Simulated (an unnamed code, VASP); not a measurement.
# Cross-check of HfO2 between VASP and the unnamed code, part 2 of 3

Wanted: the spread between two codes on one cell, functional and k mesh. The cell is taken from a series of runs on this material, whose earlier steps may have relaxed, scaled, displaced or heated it; both programs get it as it stands.

VASP 6.6.1 and the unnamed code.

So far: The starting structure; the unnamed code: zone-centre phonons, PBE, pair 1.

## (3) VASP: zone-centre phonons, PBE, pair 1

Level of this step: PBE; plane waves and PAW (Hf_pv, O) (VASP).

The same cell, functional and mesh now go to VASP, with its own data sets.

Lines of VASP's logs that name or quote its potential files are left out.

Input file INCAR:

```
SYSTEM = HfO2
PREC = Accurate
ENCUT = 600
EDIFF = 1E-08
NELM = 120
ISMEAR = 0
SIGMA = 0.01
LREAL = .FALSE.
ALGO = Normal
GGA = PE
NBANDS = 17
LASPH = .TRUE.
LORBIT = 11
LWAVE = .FALSE.
LCHARG = .FALSE.
ISIF = 2
IBRION = 8
GGA_COMPAT = .FALSE.
EFERMI = MIDGAP
NELMDL = -8
KPAR = 2
```

Input file POSCAR:

```
HfO2
1.0
    3.0246007359      0.0000000000      0.0000000000
   -1.5123003680      2.7003928594      0.0000000000
    0.0000000000      0.0000000000     28.7000000000
Hf O
1 2
Direct
    0.3342663307      0.6685326614      0.3484320557
    0.6662001680      0.3324003360      0.3893013076
    0.6662001680      0.3324003360      0.3075628038
```

Input file KPOINTS:

```
Automatic mesh
0
Gamma
12 12 1
0 0 0
```

The projector-augmented-wave data sets are Hf_pv and O (PBE family, release 64).

On the command line:

```bash
$ mpirun -np 2 vasp_std
```

Numbers of over 12 decimals in the logs are rounded to 6 here.

Output:

```text
[banner, memory and clock lines left out]
running    2 mpi-ranks, on    1 nodes
 distrk:  each k-point on    1 cores,    2 groups
 distr:  one band on    1 cores,    1 groups

 POSCAR found type information on POSCAR HfO
 POSCAR found :  2 types and       3 ions
 LDA part: xc-table for (Slater+PW92), standard interpolation
 POSCAR, INCAR and KPOINTS ok, starting setup
 FFT: planning ... GRIDC
 FFT: planning ... GRID_SOFT
 FFT: planning ... GRID
 WAVECAR not read
 entering main loop
       N       E                     dE             d eps       ncg     rms          rms(c)
DAV:   1     0.153253066414E+03    0.15325E+03   -0.10954E+04  1806   0.108E+03
DAV:   2    -0.128274600735E+02   -0.16608E+03   -0.15907E+03  2004   0.227E+02
DAV:   3    -0.331834064673E+02   -0.20356E+02   -0.20287E+02  1846   0.837E+01
DAV:   4    -0.335059877616E+02   -0.32258E+00   -0.32157E+00  2232   0.117E+01
DAV:   5    -0.335092023532E+02   -0.32146E-02   -0.32115E-02  1998   0.112E+00
DAV:   6    -0.335092777293E+02   -0.75376E-04   -0.75350E-04  2167   0.163E-01
DAV:   7    -0.335092804756E+02   -0.27463E-05   -0.27454E-05  2098   0.286E-02
DAV:   8    -0.335092805920E+02   -0.11642E-06   -0.11636E-06  2178   0.570E-03    0.523E+01
DAV:   9    -0.283841678654E+02    0.51251E+01   -0.25391E+01  1652   0.350E+01    0.487E+01
DAV:  10    -0.281648537837E+02    0.21931E+00   -0.19157E+00  1705   0.101E+01    0.307E+01
DAV:  11    -0.281311323661E+02    0.33721E-01   -0.30671E-01  1807   0.468E+00    0.574E+00
DAV:  12    -0.281151491184E+02    0.15983E-01   -0.42024E-02  1656   0.158E+00    0.177E+00
DAV:  13    -0.281149766856E+02    0.17243E-03   -0.32108E-03  2130   0.418E-01    0.558E-01
DAV:  14    -0.281149862654E+02   -0.95798E-05   -0.92850E-05  1920   0.759E-02    0.174E-01
[...]
DAV:  23    -0.281153011689E+02   -0.72368E-05   -0.31736E-07  1929   0.138E-03    0.337E-04
DAV:  24    -0.281153022431E+02   -0.10742E-05   -0.80448E-09  1838   0.320E-04    0.467E-04
DAV:  25    -0.281153039187E+02   -0.16756E-05   -0.33932E-08  1736   0.460E-04    0.215E-04
DAV:  26    -0.281153041105E+02   -0.19181E-06   -0.13745E-09  1798   0.143E-04    0.597E-05
DAV:  27    -0.281153041970E+02   -0.86413E-07   -0.99556E-11  1195   0.732E-05    0.132E-05
DAV:  28    -0.281153042122E+02   -0.15209E-07    0.11320E-10  1243   0.324E-05    0.664E-06
DAV:  29    -0.281153042244E+02   -0.12238E-07    0.10388E-10  1281   0.358E-05    0.826E-06
DAV:  30    -0.281153042307E+02   -0.62864E-08    0.16086E-10  1154   0.239E-05
   1 F= -.28115304E+02 E0= -.28115304E+02  d E =0.000000E+00
 Linear response reoptimize wavefunctions to high precision
DAV:   1    -0.281153042316E+02   -0.88448E-09    0.16079E-10  1403   0.834E-06
DAV:   2    -0.281153042316E+02    0.10914E-10    0.17011E-10   851   0.234E-06
 Linear response DOF=           6
 Linear response progress:
  Degree of freedom:   1/  6
       N       E                     dE             d eps       ncg     rms          rms(c)
RMM:   1    -0.214767804067E+00   -0.21477E+00    0.28689E+00  2941   0.103E+01
RMM:   2    -0.207714655183E+00    0.70531E-02   -0.30555E-02  3936   0.119E+00    0.111E+00
RMM:   3    -0.206944229986E+00    0.77043E-03   -0.10223E-03  4730   0.181E-01    0.630E-01
RMM:   4    -0.206165981827E+00    0.77825E-03   -0.21575E-04  5233   0.994E-02    0.190E-01
RMM:   5    -0.205936722558E+00    0.22926E-03   -0.22786E-05  5354   0.324E-02    0.246E-02
RMM:   6    -0.205950671124E+00   -0.13949E-04   -0.46180E-06  5197   0.115E-02    0.218E-02
RMM:   7    -0.205948720729E+00    0.19504E-05    0.13239E-06  5745   0.306E-03    0.200E-02
RMM:   8    -0.205936283130E+00    0.12438E-04    0.40437E-07  5104   0.247E-03    0.120E-02
RMM:   9    -0.205939483068E+00   -0.31999E-05   -0.32864E-06  5176   0.100E-03    0.292E-03
RMM:  10    -0.205939299364E+00    0.18370E-06   -0.94500E-09  5738   0.345E-04    0.116E-03
RMM:  11    -0.205939247807E+00    0.51556E-07    0.20864E-07  5376   0.156E-04    0.108E-04
RMM:  12    -0.205939293958E+00   -0.46151E-07    0.14045E-07  5751   0.878E-05    0.170E-04
RMM:  13    -0.205939319452E+00   -0.25493E-07    0.99473E-09  5431   0.610E-05    0.533E-06
RMM:  14    -0.205939324149E+00   -0.46975E-08    0.10823E-08  5337   0.491E-05    0.233E-05
[...]
RMM:  10    -0.207856168076E+00   -0.68119E-06   -0.27387E-06  3127   0.365E-04    0.127E-03
RMM:  11    -0.207856165724E+00    0.23526E-08   -0.12672E-06  3332   0.153E-04    0.620E-04
RMM:  12    -0.207856027238E+00    0.13849E-06   -0.81075E-07  2978   0.127E-04    0.375E-05
RMM:  13    -0.207856032465E+00   -0.52276E-08   -0.64029E-07  3235   0.620E-05    0.340E-05
RMM:  14    -0.207856018009E+00    0.14456E-07   -0.35094E-07  3001   0.661E-05    0.458E-05
RMM:  15    -0.207856034632E+00   -0.16623E-07   -0.30241E-07  2959   0.602E-05    0.365E-05
RMM:  16    -0.207856050671E+00   -0.16038E-07   -0.22338E-07  2968   0.506E-05    0.292E-05
RMM:  17    -0.207856050872E+00   -0.20160E-09   -0.14324E-07  2906   0.429E-05    0.279E-05
RMM:  18    -0.207856047617E+00    0.32556E-08   -0.11824E-07  2907   0.372E-05    0.645E-06
RMM:  19    -0.207856046769E+00    0.84730E-09   -0.88692E-08  2798   0.354E-05    0.737E-06
 first order change of Fermi-energy  -0.96908E-01
 force on displaced ion       1 direction 2 :   0.000 -14.153   0.000
[...]
RMM:  25    -0.304805493601E+00    0.55771E-08   -0.53954E-07  2565   0.501E-05    0.150E-06
RMM:  26    -0.304805506817E+00   -0.13217E-07    0.52178E-07  2605   0.502E-05    0.583E-07
RMM:  27    -0.304805499732E+00    0.70857E-08   -0.42936E-07  2274   0.496E-05    0.186E-07
RMM:  28    -0.304805502142E+00   -0.24102E-08    0.55961E-07  2217   0.496E-05    0.533E-07
RMM:  29    -0.304805498061E+00    0.40810E-08   -0.46795E-07  2242   0.496E-05    0.367E-07
RMM:  30    -0.304805503009E+00   -0.49478E-08    0.49129E-07  2142   0.495E-05    0.334E-07
RMM:  31    -0.304805501819E+00    0.11891E-08   -0.41663E-07  2017   0.494E-05    0.325E-07
RMM:  32    -0.304805500154E+00    0.16650E-08    0.46200E-07  2001   0.495E-05    0.353E-07
 first order change of Fermi-energy   0.24145E-03
 force on displaced ion       1 direction 3 :  -0.000   0.003 -30.554
 Linear response progress:
  Degree of freedom:   4/  6
       N       E                     dE             d eps       ncg     rms          rms(c)
RMM:   1    -0.359764033427E+00   -0.35976E+00    0.30073E-01  5820   0.385E+00
RMM:   2    -0.356657178993E+00    0.31069E-02   -0.86180E-03  3843   0.633E-01    0.634E-01
RMM:   3    -0.357992894128E+00   -0.13357E-02   -0.72235E-04  3838   0.180E-01    0.379E-01
RMM:   4    -0.360416996294E+00   -0.24241E-02   -0.68402E-04  3794   0.183E-01    0.304E-02
RMM:   5    -0.360109404621E+00    0.30759E-03   -0.40949E-05  4201   0.356E-02    0.210E-02
RMM:   6    -0.359990428453E+00    0.11898E-03   -0.34400E-06  4212   0.130E-02    0.107E-02
RMM:   7    -0.359993817890E+00   -0.33894E-05   -0.49723E-07  4502   0.368E-03    0.688E-03
RMM:   8    -0.359993892598E+00   -0.74708E-07   -0.48001E-08  4775   0.105E-03    0.447E-03
RMM:   9    -0.359995868839E+00   -0.19762E-05   -0.39904E-08  4692   0.587E-04    0.222E-03
RMM:  10    -0.359997298033E+00   -0.14292E-05   -0.12274E-07  4625   0.535E-04    0.495E-04
RMM:  11    -0.359996996072E+00    0.30196E-06   -0.19151E-07  4666   0.154E-04    0.470E-05
RMM:  12    -0.359996984402E+00    0.11670E-07    0.15138E-08  4810   0.908E-05    0.526E-05
RMM:  13    -0.359997030863E+00   -0.46461E-07    0.77254E-08  5050   0.778E-05    0.269E-05
RMM:  14    -0.359997052833E+00   -0.21970E-07    0.66129E-08  4596   0.768E-05    0.605E-06
RMM:  15    -0.359997064601E+00   -0.11767E-07    0.21790E-08  4513   0.735E-05    0.260E-06
RMM:  16    -0.359997066183E+00   -0.15827E-08    0.31282E-08  3394   0.726E-05    0.898E-07
 first order change of Fermi-energy  -0.32476E-04
 force on displaced ion       2 direction 1 :  -3.037   0.041  -0.002
 Linear response progress:
  Degree of freedom:   5/  6
       N       E                     dE             d eps       ncg     rms          rms(c)
RMM:   1    -0.361466275128E+00   -0.36147E+00    0.29389E-01  3340   0.385E+00
RMM:   2    -0.357254143749E+00    0.42121E-02   -0.88532E-03  2214   0.641E-01    0.638E-01
RMM:   3    -0.358569898276E+00   -0.13158E-02   -0.77842E-04  2252   0.182E-01    0.383E-01
RMM:   4    -0.360980297375E+00   -0.24104E-02   -0.71862E-04  2190   0.186E-01    0.312E-02
RMM:   5    -0.360655982122E+00    0.32432E-03   -0.45001E-05  2508   0.378E-02    0.227E-02
RMM:   6    -0.360542651200E+00    0.11333E-03   -0.56150E-06  2520   0.144E-02    0.130E-02
RMM:   7    -0.360525602686E+00    0.17049E-04   -0.41775E-07  2706   0.366E-03    0.114E-02
RMM:   8    -0.360537116958E+00   -0.11514E-04   -0.12453E-07  2545   0.225E-03    0.364E-03
RMM:   9    -0.360533424826E+00    0.36921E-05   -0.25491E-08  2541   0.140E-03    0.501E-04
RMM:  10    -0.360535755410E+00   -0.23306E-05   -0.12447E-08  2780   0.346E-04    0.444E-04
RMM:  11    -0.360536283299E+00   -0.52789E-06   -0.18075E-09  2648   0.188E-04    0.490E-05
RMM:  12    -0.360536412973E+00   -0.12967E-06    0.13125E-08  2819   0.941E-05    0.376E-05
RMM:  13    -0.360536446957E+00   -0.33984E-07    0.30465E-08  2825   0.855E-05    0.114E-05
RMM:  14    -0.360536454240E+00   -0.72831E-08    0.41894E-08  2732   0.832E-05    0.675E-06
 first order change of Fermi-energy   0.27410E+00
 force on displaced ion       2 direction 2 :   0.000  -3.008   0.519
 Linear response progress:
  Degree of freedom:   6/  6
       N       E                     dE             d eps       ncg     rms          rms(c)
RMM:   1    -0.409345483880E+00   -0.40935E+00    0.27600E-01  3256   0.376E+00
RMM:   2    -0.401222394034E+00    0.81231E-02   -0.83271E-03  2189   0.615E-01    0.709E-01
RMM:   3    -0.401730320173E+00   -0.50793E-03   -0.14675E-03  2328   0.223E-01    0.500E-01
RMM:   4    -0.403510104949E+00   -0.17798E-02   -0.26148E-03  2500   0.286E-01    0.138E-01
RMM:   5    -0.402996281492E+00    0.51382E-03   -0.39191E-04  2270   0.119E-01    0.409E-02
RMM:   6    -0.402772302961E+00    0.22398E-03   -0.21868E-05  2510   0.268E-02    0.248E-02
RMM:   7    -0.402634119120E+00    0.13818E-03   -0.24075E-06  2545   0.145E-02    0.931E-03
RMM:   8    -0.402611131849E+00    0.22987E-04   -0.14784E-06  2486   0.414E-03    0.397E-03
RMM:   9    -0.402580425648E+00    0.30706E-04   -0.93820E-07  2590   0.320E-03    0.115E-03
RMM:  10    -0.402553808274E+00    0.26617E-04   -0.27853E-06  2665   0.467E-03    0.223E-03
RMM:  11    -0.402540498863E+00    0.13309E-04   -0.65131E-07  2711   0.191E-03    0.589E-04
RMM:  12    -0.402532792246E+00    0.77066E-05    0.10104E-07  2754   0.121E-03    0.166E-04
RMM:  13    -0.402530462015E+00    0.23302E-05   -0.50997E-07  2811   0.102E-03    0.406E-04
RMM:  14    -0.402529398739E+00    0.10633E-05    0.11248E-07  2782   0.433E-04    0.515E-05
RMM:  15    -0.402528404436E+00    0.99430E-06    0.70684E-07  2834   0.322E-04    0.696E-05
RMM:  16    -0.402528055188E+00    0.34925E-06    0.60241E-07  2819   0.206E-04    0.595E-05
RMM:  17    -0.402527790949E+00    0.26424E-06    0.11381E-06  2820   0.208E-04    0.878E-06
RMM:  18    -0.402527724841E+00    0.66108E-07    0.11275E-06  2743   0.140E-04    0.163E-05
RMM:  19    -0.402527695842E+00    0.28999E-07    0.88531E-08  2751   0.139E-04    0.318E-06
RMM:  20    -0.402527674248E+00    0.21593E-07   -0.25562E-08  2679   0.104E-04    0.205E-06
RMM:  21    -0.402527657696E+00    0.16553E-07   -0.25022E-08  2622   0.104E-04    0.860E-07
RMM:  22    -0.402527654793E+00    0.29025E-08   -0.28831E-08  2541   0.949E-05    0.601E-07
 first order change of Fermi-energy  -0.23710E+01
 force on displaced ion       2 direction 3 :  -0.000   0.554 -21.376
 Linear response finished
```

Hardware: 2 MPI ranks of AMD EPYC 7R43 (Zen 3), shared host.

OUTCAR, selected parts (step 3):

```text
ion  position               nearest neighbor table
   1  0.334  0.669  0.348-   2 2.12   3 2.12   2 2.12   3 2.12   2 2.14   3 2.14
   2  0.666  0.332  0.389-   1 2.12   1 2.12   1 2.14
   3  0.666  0.332  0.308-   1 2.12   1 2.12   1 2.14

  LATTYP: Found a base centered orthorhombic cell.
 ALAT       =     3.0246007359
 B/A-ratio  =     1.7856193893
 C/A-ratio  =     9.4888557221

 Subroutine GETGRP returns: Found  4 space group operations
 (whereof  2 operations were pure point group operations)

The static configuration has the point symmetry C_1h.
 The point group associated with its full space group is C_2v.

 Found     43 irreducible k-points:

   k-points           NKPTS =     43   k-points in BZ     NKDIM =     43   number of bands    NBANDS=     17

   dimension x,y,z NGX =    24 NGY =   28 NGZ =  240
   dimension x,y,z NGXF=    48 NGYF=   56 NGZF=  480

   ENCUT  =  600.0 eV  44.10 Ry    6.64 a.u.   6.04  6.18 57.32*2*pi/ulx,y,z

   NELECT =      22.0000    total number of electrons

 k-points in reciprocal lattice and weights: Automatic mesh
   0.00000000  0.00000000  0.00000000       0.007
   0.08333333 -0.00000000  0.00000000       0.028
   0.16666667  0.00000000  0.00000000       0.028
   0.25000000 -0.00000000  0.00000000       0.028
   0.33333333 -0.00000000  0.00000000       0.028
   0.41666667  0.00000000  0.00000000       0.028
   0.50000000 -0.00000000  0.00000000       0.014
   0.00000000  0.08333333  0.00000000       0.014
   0.08333333  0.08333333  0.00000000       0.028
[...]
0.16666667  0.41666667  0.00000000       0.014
   0.00000000  0.50000000  0.00000000       0.007

 average (electrostatic) potential at core
       1 -47.9351       2 -80.3317       3 -80.3317

  Total        2.2070864      0.6704081     -0.4656053     -0.0000000      0.0000000      0.0000000
  in kB       15.0852675      4.5821885     -3.1823766     -0.0000000      0.0000000      0.0000000
  external PRESSURE =       5.4950264 kB  Pullay stress =       0.0000000 kB

  energy-cutoff  :      600.00
  volume of cell :      234.41
      direct lattice vectors                 reciprocal lattice vectors
     3.024600736  0.000000000  0.000000000     0.330622151  0.185158244  0.000000000
    -1.512300368  2.700392859  0.000000000     0.000000000  0.370316488  0.000000000
     0.000000000  0.000000000 28.700000000     0.000000000  0.000000000  0.034843206

 POSITION                                       TOTAL-FORCE (eV/Angst)
 -----------------------------------------------------------------------------------
     -0.00000      1.80530     10.00000         0.000000     -0.008421     -0.000000
      1.51230      0.89761     11.17295        -0.000000      0.004211     -0.162648
      1.51230      0.89761      8.82705        -0.000000      0.004211      0.162648
 -----------------------------------------------------------------------------------
    total drift:                               -0.000001     -0.000012     -0.000101

 Eigenvectors and eigenvalues of the dynamical matrix
 ----------------------------------------------------

   1 f  =   20.490800 THz   128.747492 2PiTHz  683.499510 cm-1    84.743101 meV
             X         Y         Z           dx          dy          dz
     -0.000000  1.805301 10.000000     0.000000   -0.009966   -0.000000
      1.512300  0.897611 11.172948    -0.000000    0.016500   -0.706879
      1.512300  0.897611  8.827052    -0.000000    0.016500    0.706879

   2 f  =   16.600142 THz   104.301767 2PiTHz  553.721129 cm-1    68.652639 meV
             X         Y         Z           dx          dy          dz
     -0.000000  1.805301 10.000000     0.000000   -0.000000    0.389653
      1.512300  0.897611 11.172948    -0.000000    0.025160   -0.650732
      1.512300  0.897611  8.827052     0.000000   -0.025160   -0.650732

   3 f  =   11.377391 THz    71.486255 2PiTHz  379.508907 cm-1    47.053086 meV
             X         Y         Z           dx          dy          dz
     -0.000000  1.805301 10.000000     0.389946   -0.000000    0.000000
      1.512300  0.897611 11.172948    -0.651131    0.000000    0.000000
      1.512300  0.897611  8.827052    -0.651131    0.000000   -0.000000

   4 f  =   11.288037 THz    70.924827 2PiTHz  376.528378 cm-1    46.683548 meV
             X         Y         Z           dx          dy          dz
     -0.000000  1.805301 10.000000     0.000000    0.389569    0.000000
      1.512300  0.897611 11.172948    -0.000000   -0.650996   -0.017942
      1.512300  0.897611  8.827052    -0.000000   -0.650996    0.017942

   5 f  =    0.002650 THz     0.016650 2PiTHz    0.088393 cm-1     0.010959 meV
             X         Y         Z           dx          dy          dz
     -0.000000  1.805301 10.000000     0.000000    0.000000   -0.920866
      1.512300  0.897611 11.172948     0.000000    0.000458   -0.275686
      1.512300  0.897611  8.827052     0.000000   -0.000458   -0.275686

   6 f/i=    0.000502 THz     0.003152 2PiTHz    0.016734 cm-1     0.002075 meV
             X         Y         Z           dx          dy          dz
     -0.000000  1.805301 10.000000     0.920838    0.000000    0.000000
      1.512300  0.897611 11.172948     0.275733    0.000000    0.000000
      1.512300  0.897611  8.827052     0.275733    0.000000    0.000000

   7 f/i=    0.003044 THz     0.019125 2PiTHz    0.101534 cm-1     0.012589 meV
             X         Y         Z           dx          dy          dz
     -0.000000  1.805301 10.000000    -0.000000    0.920943    0.000000
      1.512300  0.897611 11.172948    -0.000000    0.275557   -0.000060
      1.512300  0.897611  8.827052    -0.000000    0.275557    0.000060

   8 f/i=    4.087228 THz    25.680810 2PiTHz  136.335244 cm-1    16.903408 meV
             X         Y         Z           dx          dy          dz
     -0.000000  1.805301 10.000000     0.000000   -0.000000    0.013276
      1.512300  0.897611 11.172948    -0.000000   -0.706659   -0.023348
      1.512300  0.897611  8.827052     0.000000    0.706659   -0.023348

   9 f/i=    4.122418 THz    25.901919 2PiTHz  137.509076 cm-1    17.048945 meV
             X         Y         Z           dx          dy          dz
     -0.000000  1.805301 10.000000    -0.000000   -0.000000    0.000000
      1.512300  0.897611 11.172948     0.707107   -0.000000   -0.000000
      1.512300  0.897611  8.827052    -0.707107    0.000000   -0.000000

 ELASTIC MODULI CONTR FROM IONIC RELAXATION (kBar)
 Direction    XX          YY          ZZ          XY          YZ          ZX
 --------------------------------------------------------------------------------
 XX         -32.7279    -25.6208   -117.7913      0.0000      0.0000     -0.0000
 YY         -25.6208    -26.2397   -116.8575      0.0000      0.0000     -0.0000
 ZZ        -117.7913   -116.8575   -522.1871      0.0000      0.0000     -0.0000
 XY           0.0000      0.0000      0.0000    -10.9318     -0.0000     -0.0000
 YZ           0.0000      0.0000      0.0000     -0.0000     -0.4822      0.0000
 ZX          -0.0000     -0.0000     -0.0000     -0.0000      0.0000      0.0000
 --------------------------------------------------------------------------------
```

## (4) Comparison

Known differences besides the potentials themselves: fixed occupations in the unnamed code, narrow Gaussian smearing in VASP; the unnamed code cuts the interaction across the vacuum, VASP repeats the sheet without a dipole correction; the data sets hold 38 valence electrons in the unnamed code (on its PAW soft_1 files) and 22 in VASP; the cutoff is 420 eV in the unnamed code and 600 eV in VASP. Total energies have different zeros and are not compared.

Compared:

| quantity | unnamed code | VASP | difference |
| --- | --- | --- | --- |
| optical mode 1 (imaginary, printed as negative) (cm⁻¹) | -129.8 | -137.5 | +7.7 |
| optical mode 2 (imaginary, printed as negative) (cm⁻¹) | -128.3 | -136.3 | +8.1 |
| optical mode 3 (cm⁻¹) | 381.2 | 376.5 | +1.24 % |
| optical mode 4 (cm⁻¹) | 383.8 | 379.5 | +1.13 % |
| optical mode 5 (cm⁻¹) | 559.8 | 553.7 | +1.09 % |
| optical mode 6 (cm⁻¹) | 684.9 | 683.5 | +0.20 % |

Modes are paired by rising frequency, not by their patterns, so a pair may set unlike modes beside each other; they are those without the splitting of longitudinal modes. Where the cell holds vacuum, a pressure given here is an average over it and none of the material.

(Part 2 of 3 ends here.)

[Lines on the potential files, build, host, timing and source positions are cut from VASP's logs without a mark.]

[Logs are printed without paths, hosts, clocks, repeated set-up lines and the standing remarks that a program may print on its own settings, such as how far it seeks lower states.]

[Hosts, paths, dates, database ids (printed as entryN), source tags and the programs' standing remarks are cut or masked in the printed files.]

[VASP runs that did not converge can be left out without a line of their own.]
